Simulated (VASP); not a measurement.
# Hg2SO (CuAu-ordered zincblende type (invented)) (P-4m2) in VASP: a series of runs

Runs on Hg2SO (CuAu-ordered zincblende type (invented)). Level: PBE. Tasks: single point, relaxation of cell and atoms.

All numbers are computed with VASP 6.6.1; they aren't measurements. Logs are shortened: lines on timing, memory, paths and dates and some standing lists are left out, and cuts for length are marked.

## Step 1: The cell of the first run

Symmetry: P-4m2, No. 115, tetragonal system. The conventional cell has a = 4.014 Å, b = 4.014 Å, c = 5.544 Å, α = 90.00°, β = 90.00°, γ = 90.00°. Within 3.1 Å of O (site symmetry -4m2) lie 4 Hg at 2.33 Å. Within 3.4 Å of S (site symmetry -4m2) lie 4 Hg at 2.56 Å. Hg (site symmetry 2mm) has 2 O at 2.33 Å and 2 S at 2.56 Å within 3.1 Å.

## Step 2: Single point, PBE

Input file INCAR:

```
PREC = Accurate
ENCUT = 520
EDIFF = 1E-6
ISMEAR = 0
SIGMA = 0.1
LREAL = F
LASPH = T
NELM = 100
ALGO = Normal
ISIF = 2
LWAVE = F
LCHARG = F
GGA = PE
NBANDS = 26
```

Input file KPOINTS:

```
Automatic mesh
0
Gamma
  10 10 8
```

Input file POSCAR:

```
Hg2SO
1.0
    4.0143533356      0.0000000000      0.0000000000
    0.0000000000      4.0143533356      0.0000000000
    0.0000000000      0.0000000000      5.5440270777
O S Hg
1 1 2
Direct
    0.0000000000      0.0000000000      0.0000000000
    0.5000000000      0.5000000000      0.5000000000
    0.0000000000      0.5000000000      0.2140774925
    0.5000000000      0.0000000000      0.7859225075
```

Potentials or basis: VASP PAW PBE potentials, release 64 (O, S, Hg).

Command:

```
> cat potpaw_PBE.64/O/POTCAR potpaw_PBE.64/S/POTCAR potpaw_PBE.64/Hg/POTCAR > POTCAR
> mpirun -np 1 vasp_std > vasp.out
```

OUTCAR:

```text
PREC = Accurate
   ENCUT = 520
   EDIFF = 1E-6
   ISMEAR = 0
   LREAL = F
   LASPH = T
   NELM = 100
   ISIF = 2
   GGA = PE

 ion  position               nearest neighbor table
   1  0.000  0.000  0.000-   3 2.33   4 2.33   3 2.33   4 2.33
   2  0.500  0.500  0.500-   3 2.56   4 2.56   4 2.56   3 2.56
   3  0.000  0.500  0.214-   1 2.33   1 2.33   2 2.56   2 2.56   4 3.70   4 3.70   4 3.70   4 3.70

   4  0.500  0.000  0.786-   1 2.33   1 2.33   2 2.56   2 2.56   3 3.70   3 3.70   3 3.70   3 3.70

  LATTYP: Found a simple tetragonal cell.
 ALAT       =     4.0143533356
 C/A-ratio  =     1.3810510970

  Lattice vectors:

 A1 = (   4.0143533356,   0.0000000000,   0.0000000000)
 A2 = (   0.0000000000,   4.0143533356,   0.0000000000)
 A3 = (   0.0000000000,   0.0000000000,   5.5440270777)

Analysis of symmetry for initial positions (statically):
=====================================================================
 Subroutine PRICEL returns:
 Original cell was already a primitive cell.

 Routine SETGRP: Setting up the symmetry group for a
 simple tetragonal supercell.

 Subroutine GETGRP returns: Found  8 space group operations
 (whereof  8 operations were pure point group operations)
 out of a pool of 16 trial point group operations.

The static configuration has the point symmetry D_2d.

Analysis of symmetry for dynamics (positions and initial velocities):
=====================================================================
 Subroutine PRICEL returns:
 Original cell was already a primitive cell.

 Routine SETGRP: Setting up the symmetry group for a
 simple tetragonal supercell.

 Subroutine GETGRP returns: Found  8 space group operations
 (whereof  8 operations were pure point group operations)
 out of a pool of 16 trial point group operations.

The dynamic configuration has the point symmetry D_2d.

 Subroutine INISYM returns: Found  8 space group operations
 (whereof  8 operations are pure point group operations),
 and found     1 'primitive' translations

----------------------------------------------------------------------------------------

                                     Primitive cell

  volume of cell :      89.3422

  direct lattice vectors                    reciprocal lattice vectors
     4.014353336  0.000000000  0.000000000     0.249106124  0.000000000  0.000000000
     0.000000000  4.014353336  0.000000000     0.000000000  0.249106124  0.000000000
     0.000000000  0.000000000  5.544027078     0.000000000  0.000000000  0.180374299

  length of vectors
     4.014353336  4.014353336  5.544027078     0.249106124  0.249106124  0.180374299

  position of ions in fractional coordinates (direct lattice)
     0.000000000  0.000000000  0.000000000
     0.500000000  0.500000000  0.500000000
     0.000000000  0.500000000  0.214077493
     0.500000000  0.000000000  0.785922507

  ion indices of the primitive-cell ions
   primitive index   ion index
                 1           1
                 2           2
                 3           3
                 4           4

----------------------------------------------------------------------------------------

 KPOINTS: Automatic mesh

Automatic generation of k-mesh.
 Grid dimensions read from file:
 generate k-points for:   10   10    8

 Generating k-lattice:

  Cartesian coordinates                     Fractional coordinates (reciprocal lattice)
     0.024910612  0.000000000  0.000000000     0.100000000  0.000000000  0.000000000
     0.000000000  0.024910612  0.000000000     0.000000000  0.100000000  0.000000000
     0.000000000  0.000000000  0.022546787     0.000000000  0.000000000  0.125000000

  Length of vectors
     0.024910612  0.024910612  0.022546787

  Shift w.r.t. Gamma in fractional coordinates (k-lattice)
     0.000000000  0.000000000  0.000000000

 Subroutine IBZKPT returns following result:
 ===========================================

 Found    105 irreducible k-points:

 Following reciprocal coordinates:
            Coordinates               Weight
  0.000000  0.000000  0.000000      1.000000
  0.100000  0.000000  0.000000      4.000000
  0.200000  0.000000  0.000000      4.000000
  0.300000  0.000000  0.000000      4.000000
  0.400000  0.000000  0.000000      4.000000
  0.500000  0.000000  0.000000      2.000000
[... 16 lines left out ...]
  0.100000  0.000000  0.125000      8.000000
  0.200000  0.000000  0.125000      8.000000
 [... further k-points ...]
   k-points           NKPTS =    105   k-points in BZ     NKDIM =    105   number of bands    NBANDS=     26
   number of dos      NEDOS =    301   number of ions     NIONS =      4
   total plane-waves  NPLWV =  37800
   dimension x,y,z NGX =    30 NGY =   30 NGZ =   42
   dimension x,y,z NGXF=    60 NGYF=   60 NGZF=   84
   ions per type =               1   1   2
   NGX,Y,Z   is equivalent  to a cutoff of  12.42, 12.42, 12.59 a.u.
   NGXF,Y,Z  is equivalent  to a cutoff of  24.85, 24.85, 25.19 a.u.
 SYSTEM =  unknown system
   PREC   = accura    normal or accurate (medium, high low for compatibility)
   ISTART =      0    job   : 0-new  1-cont  2-samecut
   ICHARG =      2    charge: 1-file 2-atom 10-const
   ISPIN  =      1    spin polarized calculation?
   LNONCOLLINEAR =      F non collinear calculations
   LSORBIT =      F    spin-orbit coupling
   LASPH  =      T    aspherical Exc in radial PAW
   ENCUT  =  520.0 eV  38.22 Ry    6.18 a.u.   7.46  7.46 10.31*2*pi/ulx,y,z
   NELM   =    100;   NELMIN=  2; NELMDL= -5     # of ELM steps
   EDIFF  = 0.1E-05   stopping-criterion for ELM
   LREAL  =      F    real-space projection
   EDIFFG = 0.1E-04   stopping-criterion for IOM
   NSW    =      0    number of steps for IOM
   IBRION =     -1    ionic relax: 0-MD 1-quasi-New 2-CG
   NFREE  =      0    steps in history (QN), initial steepest desc. (CG)
   ISIF   =      2    stress and relaxation
   ISYM   =      2    0-nonsym 1-usesym 2-fastsym
   POTIM  = 0.5000    time-step for ionic-motion
   TEBEG  =    0.0;   TEEND  =   0.0 temperature during run
   PSTRESS=    0.0 pullay stress
   NELECT =      36.0000    total number of electrons
   NUPDOWN=      -1.0000    fix difference up-down
   EMIN   =  10.00;   EMAX   =-10.00  energy-range for DOS
   EFERMI =   0.00;   METHOD = LEGACY
   ISMEAR =     0;   SIGMA  =   0.10  broadening in eV -4-tet -1-fermi 0-gaus
   EFERMI_NEDOS =   21; number of points for ismear=-14 and -15
   IALGO  =     38    algorithm
   IMIX   =      4    mixing-type and parameters
     AMIX     =   0.40;   BMIX     =  1.00
     AMIX_MAG =   1.60;   BMIX_MAG =  1.00
  volume/ion in A,a.u.               =      22.34       150.73
  Fermi-wavevector in a.u.,A,eV,Ry     =   1.209178  2.285015 19.893226  1.462111
  Thomas-Fermi vector in A             =   2.344763
   LORBIT       =      0    0 simple, 1 ext, 2 COOP (PROOUT), +10 PAW based schemes
   GGA     = PE    functional components
   LHFCALC =     F    Hartree Fock is set to
   AEXX    =    0.0000 exact exchange contribution
   IVDW    =     0    specifies the selected vdW correction
   LEPSILON=     F    determine dielectric tensor
   LRPA    =     F    only Hartree local field effects (RPA)
 non-spin polarized calculation
 Gauss-broadening in eV      SIGMA  =   0.10
  energy-cutoff  :      520.00
  volume of cell :       89.34
 maximum number of plane-waves:      2437
 NGX is ok and might be reduce to    30
   NGX = 15   NGY = 15   NGZ = 21

 number of electron      36.0000001 magnetization

 Free energy of the ion-electron system (eV)
  ---------------------------------------------------
  ext. energy  EPLUGINS =         0.00000000
  ---------------------------------------------------
  free energy    TOTEN  =        -9.89682979 eV

  energy without entropy =       -9.89604267  energy(sigma->0) =       -9.89643623

 E-fermi :   1.1811     XC(G=0):  -9.4118

 val. band max:        1.1202754247   @ k =   0.0000   0.0000   0.0000
 cond. band min:       1.2634369912   @ k =   0.1000   0.0000   0.0000
 fundamental gap:      0.1431615666
 Fermi energy:         1.1811077500

 k-point     1 :       0.0000    0.0000    0.0000
  band No.  band energies     occupation
      1     -15.7889      2.00000
      2     -11.4133      2.00000
      3      -5.3495      2.00000
      4      -5.3286      2.00000
      5      -5.3286      2.00000
      6      -5.1301      2.00000
[... 18 lines left out ...]
     25      10.1947      0.00000
     26      11.2401      0.00000

 k-point     2 :       0.1000    0.0000    0.0000
  band No.  band energies     occupation
      1     -15.7814      2.00000
      2     -11.3944      2.00000
      3      -5.3682      2.00000
      4      -5.3143      2.00000
      5      -5.2921      2.00000
      6      -5.0879      2.00000
[... 18 lines left out ...]
     25      10.0585      0.00000
     26      11.0932      0.00000

 k-point     3 :       0.2000    0.0000    0.0000
  band No.  band energies     occupation
      1     -15.7620      2.00000
      2     -11.3439      2.00000
      3      -5.3813      2.00000
      4      -5.2732      2.00000
      5      -5.2218      2.00000
      6      -4.9886      2.00000
[... 18 lines left out ...]
     25       9.9742      0.00000
     26      10.7246      0.00000

 k-point     4 :       0.3000    0.0000    0.0000
  band No.  band energies     occupation
      1     -15.7380      2.00000
      2     -11.2799      2.00000
      3      -5.3698      2.00000
      4      -5.2097      2.00000
      5      -5.1279      2.00000
      6      -4.8931      2.00000
[... 18 lines left out ...]
     25       9.9666      0.00000
     26      10.3065      0.00000

 k-point     5 :       0.4000    0.0000    0.0000
  band No.  band energies     occupation
      1     -15.7185      2.00000
      2     -11.2265      2.00000
      3      -5.3412      2.00000
      4      -5.1300      2.00000
      5      -4.9946      2.00000
      6      -4.9253      2.00000
[... 18 lines left out ...]
     25       9.7802      0.00000
     26       9.9907      0.00000

 k-point     6 :       0.5000    0.0000    0.0000
  band No.  band energies     occupation
      1     -15.7111      2.00000
      2     -11.2057      2.00000
      3      -5.3264      2.00000
      4      -5.0572      2.00000
      5      -5.0085      2.00000
      6      -4.9030      2.00000
[... 427 lines left out ...]
 k-point    21 :       0.5000    0.5000    0.0000
  band No.  band energies     occupation
      1     -15.6424      2.00000
      2     -11.0051      2.00000
      3      -5.2532      2.00000
      4      -5.2532      2.00000
      5      -4.8914      2.00000
      6      -4.6238      2.00000
[... 18 lines left out ...]
     25      10.8115      0.00000
     26      12.7964      0.00000

 k-point    22 :       0.0000    0.0000    0.1250
  band No.  band energies     occupation
      1     -15.7878      2.00000
      2     -11.4099      2.00000
      3      -5.3774      2.00000
      4      -5.3096      2.00000
      5      -5.3096      2.00000
      6      -5.1248      2.00000
[... 18 lines left out ...]
     25      10.1720      0.00000
     26      11.3643      0.00000

 k-point    23 :       0.1000    0.0000    0.1250
  band No.  band energies     occupation
      1     -15.7804      2.00000
      2     -11.3911      2.00000
      3      -5.3747      2.00000
      4      -5.2971      2.00000
      5      -5.2907      2.00000
      6      -5.0815      2.00000
[... 18 lines left out ...]
     25      10.1659      0.00000
     26      11.1921      0.00000

 k-point    24 :       0.2000    0.0000    0.1250
  band No.  band energies     occupation
      1     -15.7613      2.00000
      2     -11.3412      2.00000
      3      -5.3711      2.00000
      4      -5.2612      2.00000
      5      -5.2255      2.00000
      6      -4.9807      2.00000
[... 18 lines left out ...]
     25       9.7572      0.00000
     26      10.7753      0.00000

 [... further k-points ...]
[... 5 lines left out ...]
  --------------------------------------------------------------------------------------
  -------------------------------------------------------------------------------------
  Total        0.2195554      0.2195554      0.2283946      0.0000000      0.0000000      0.0000000
  in kB        3.9372969      3.9372969      4.0958112      0.0000000      0.0000000      0.0000000
  external PRESSURE =       3.9901350 kB  Pullay stress =       0.0000000 kB

 VOLUME and BASIS-vectors are now :
 -----------------------------------------------------------------------------
  energy-cutoff  :      520.00
  volume of cell :       89.34
      direct lattice vectors                 reciprocal lattice vectors
     4.014353336  0.000000000  0.000000000     0.249106124  0.000000000  0.000000000
     0.000000000  4.014353336  0.000000000     0.000000000  0.249106124  0.000000000
     0.000000000  0.000000000  5.544027078     0.000000000  0.000000000  0.180374299

 POSITION                                       TOTAL-FORCE (eV/Angst)
 -----------------------------------------------------------------------------------
      0.00000      0.00000      0.00000         0.000000     -0.000000      0.000000
      2.00718      2.00718      2.77201         0.000000      0.000000      0.000000
      0.00000      2.00718      1.18685        -0.000000     -0.000000      0.016904
      2.00718      0.00000      4.35718         0.000000      0.000000     -0.016904
 -----------------------------------------------------------------------------------
    total drift:                                0.000000     -0.000000     -0.000000

  FREE ENERGIE OF THE ION-ELECTRON SYSTEM (eV)
  ---------------------------------------------------
  free  energy   TOTEN  =        -9.8968297946 eV

  energy  without entropy=       -9.8960426678  energy(sigma->0) =       -9.89643623
```

Wall time 2 min (1 thread of Intel Xeon 6975P-C (Granite Rapids), shared host); peak memory 0.35 GiB.

What came out:

| Item | Value |
| --- | --- |
| Free energy | -9.8968 eV |
| Pressure | 0.4 GPa |
| Largest force | 0.017 eV/Å |
| Band gap on the k mesh | zero (filled and empty bands touch) |

Forces on the atoms (eV/Å):
```
O    0.000  0.000  0.000
S    0.000  0.000  0.000
Hg   0.000  0.000  0.017
Hg   0.000  0.000 -0.017
```

Caveat: spin-orbit coupling is left out, which moves the levels of the heavy elements.

## Step 3: Relaxation of cell and atoms, PBE

This run uses another cell than the first one, of 22.25 Å³/atom, 0.996 times its volume.

Input file INCAR:

```
PREC     = Accurate       # precision mode
ENCUT    = 600            # plane-wave cutoff, eV
EDIFF    = 1E-6           # SCF threshold, eV
ISMEAR   = 0              # smearing method
SIGMA    = 0.1            # smearing width, eV
LREAL    = F              # projectors in reciprocal space
LASPH    = T              # aspherical terms in the spheres
NELM     = 80             # most SCF steps
ALGO     = Normal         # electronic algorithm
ISIF     = 3              # what is computed and relaxed
LWAVE    = F              # write WAVECAR
LCHARG   = F              # write CHGCAR
GGA      = PE             # functional
IBRION   = 2              # ionic algorithm
NSW      = 100            # ionic steps
EDIFFG   = -0.005         # ionic threshold
```

Input file KPOINTS:

```
regular mesh
0
Gamma
  10 10 8
```

Input file POSCAR:

```
Hg2SO
1.0
    4.0108376162      0.0000000000      0.0000000000
    0.0000000000      4.0108376162      0.0000000000
    0.0000000000      0.0000000000      5.5331728009
O S Hg
1 1 2
Direct
    0.0000000000      0.0000000000      0.0000000000
    0.5000000000      0.5000000000      0.5000000000
    0.0000000000      0.5000000000      0.2135305863
    0.5000000000      0.0000000000      0.7864694137
```

Potentials or basis: VASP PAW PBE potentials, release 64 (O, S, Hg).

Command:

```
> cat potpaw_PBE.64/O/POTCAR potpaw_PBE.64/S/POTCAR potpaw_PBE.64/Hg/POTCAR > POTCAR
> mpirun -np 1 vasp_std > vasp.out
```

It took 9.1 min on 1 thread of Intel Xeon 6975P-C (Granite Rapids), shared host; peak memory 0.41 GiB.

Results (log left out):

| Quantity | Value |
| --- | --- |
| Free energy | -9.8995 eV |
| Relaxed volume | 22.49 Å³/atom |
| Relaxed cell | a = 4.023 Å, b = 4.023 Å, c = 5.558 Å, α = 90.00°, β = 90.00°, γ = 90.00° |
| Space group after relaxing (to 0.05 Å) | P-4m2 (No. 115) |
| Energy gained by relaxing | 0.5 meV/atom |
| Ionic steps | 15 |
| Pressure after relaxing | 0.0 GPa |
| Largest force after relaxing | 0.003 eV/Å |
| Band gap on the k mesh | zero (filled and empty bands touch) |

Forces on the atoms (eV/Å):
```
O    0.000  0.000  0.000
S    0.000  0.000  0.000
Hg   0.000  0.000 -0.003
Hg   0.000  0.000  0.003
```

Step by step:
```
step  energy change (eV)  largest force (eV/Å)  pressure (GPa)  volume (Å³)
   1              0.0000                0.0349            0.65        89.01
   2             -0.0018                0.0284           -0.17        90.18
   3             -0.0019                0.0296           -0.02        89.95
   4             -0.0019                0.0299           -0.02        89.93
   5             -0.0019                0.0305            0.06        89.85
   6             -0.0019                0.0299            0.01        89.91
   7             -0.0020                0.0207            0.01        89.91
   8             -0.0021                0.0024            0.03        89.91
   9             -0.0021                0.0030           -0.03        89.98
  10             -0.0021                0.0028           -0.03        89.98
  11             -0.0021                0.0028           -0.04        89.97
  12             -0.0021                0.0025            0.01        89.94
  13             -0.0021                0.0028            0.00        89.96
  14             -0.0021                0.0030           -0.01        89.96
  15             -0.0021                0.0033           -0.01        89.97
```

Final structure:
```xyz
4
Lattice="4.0232 0.0000 0.0000 0.0000 4.0232 0.0000 0.0000 0.0000 5.5581" Properties=species:S:1:pos:R:3 pbc="T T T"
O     0.0000    0.0000    0.0000
S     2.0116    2.0116    2.7791
Hg    0.0000    2.0116    1.1930
Hg    2.0116    0.0000    4.3651
```

Levels at points of the mesh, in eV from the Fermi level:
| k point | band 15 | band 16 | band 17 | band 18 | band 19 | band 20 | band 21 | band 22 |
| --- | --- | --- | --- | --- | --- | --- | --- | --- |
| (0.00, 0.00, 0.00) | -2.05 | -1.39 | -0.09 | -0.06 | -0.06 | 3.81 | 4.27 | 7.98 |
| (0.50, 0.00, 0.00) | -2.04 | -1.65 | -1.18 | -0.45 | 2.44 | 2.48 | 5.38 | 5.73 |
| (0.50, 0.50, 0.00) | -2.15 | -1.88 | -1.88 | -1.67 | 3.61 | 3.61 | 3.76 | 3.88 |
| (0.00, 0.00, 0.50) | -1.40 | -1.40 | -0.61 | -0.61 | 1.79 | 2.12 | 5.12 | 5.84 |
| (0.50, 0.00, 0.50) | -1.20 | -0.85 | -0.80 | -0.47 | 0.94 | 2.65 | 5.44 | 7.01 |
| (0.50, 0.50, 0.50) | -2.56 | -2.36 | -1.81 | -1.81 | 3.46 | 3.46 | 5.21 | 6.40 |

Caveat: spin-orbit coupling is left out, which moves the levels of the heavy elements.
